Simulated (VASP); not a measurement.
VASP input:

### INCAR
```
SYSTEM = HfS2
PREC = Accurate
ENCUT = 400
EDIFF = 1E-6
NELM = 100
ALGO = Normal
LREAL = .FALSE.
LASPH = .TRUE.
ISMEAR = 0
SIGMA = 0.05
GGA = PE
LMAXMIX = 6
LWAVE = .FALSE.
LCHARG = .FALSE.
ISIF = 2
ICHARG = 11
```

POSCAR:
```
HfS2
1
    1.8150000000    -3.1436720000     0.0000000000
    1.8150000000     3.1436720000     0.0000000000
    0.0000000000     0.0000000000     5.8500000000
Hf S
1 2
Direct
  0.0000000000   0.0000000000   0.0000000000
  0.3333330000   0.6666670000   0.2500000000
  0.6666670000   0.3333330000   0.7500000000
```

KPOINTS:
```
Automatic mesh
0
Gamma
6 6 4
0 0 0
```

POTCAR, in this order: Hf_pv S (PBE.64 set). Program: vasp_std.

Output of the run:

standard output:
```
 POSCAR found type information on POSCAR HfS
 POSCAR found :  2 types and       3 ions
 Reading from existing POTCAR
 Reading from existing POTCAR
 LDA part: xc-table for (Slater+PW92), standard interpolation
 WARNING: stress and forces are not correct
 POSCAR, INCAR and KPOINTS ok, starting setup
 WAVECAR not read
 WARNING: CHGCAR is incomplete

 -----------------------------------------------------------------------------
|                                                                             |
|     EEEEEEE  RRRRRR   RRRRRR   OOOOOOO  RRRRRR      ###     ###     ###     |
|     E        R     R  R     R  O     O  R     R     ###     ###     ###     |
|     E        R     R  R     R  O     O  R     R     ###     ###     ###     |
|     EEEEE    RRRRRR   RRRRRR   O     O  RRRRRR       #       #       #      |
|     E        R   R    R   R    O     O  R   R                               |
|     E        R    R   R    R   O     O  R    R      ###     ###     ###     |
|     EEEEEEE  R     R  R     R  OOOOOOO  R     R     ###     ###     ###     |
|                                                                             |
|     ICHARG>10                                                               |
|                                                                             |
|       ---->  I REFUSE TO CONTINUE WITH THIS SICK JOB ... BYE!!! <----       |
|                                                                             |
 -----------------------------------------------------------------------------
```

Problem. Read input and log: which fault does this run have?
A. molecular dynamics (IBRION = 0) was asked for without POTIM
B. NSW is too small for the relaxation to finish
C. EDIFFG is positive, so the stop tests the energy change and not the forces
D. ICHARG = 11 asks for a fixed density, but there is no CHGCAR

Solution. D, ICHARG = 11 asks for a fixed density, but there is no CHGCAR. VASP stops with an error: ERROR: charge density could not be read from file CHGCAR for ICHARG>10 ----> I REFUSE TO CONTINUE WITH THIS SICK JOB ... BYE!!! <----

To mend it, run self-consistently first and keep its CHGCAR, or remove ICHARG. The plain static run on this cell (PBE GGA, plane waves, VASP's PBE PAW potentials (set 64)) converges, and its OSZICAR ends with
```
   1 F= -.22871589E+02 E0= -.22871589E+02  d E =-.100522E-18
```

The compound is HfS2 in the 1T layered structure. The cell was not relaxed at this level.
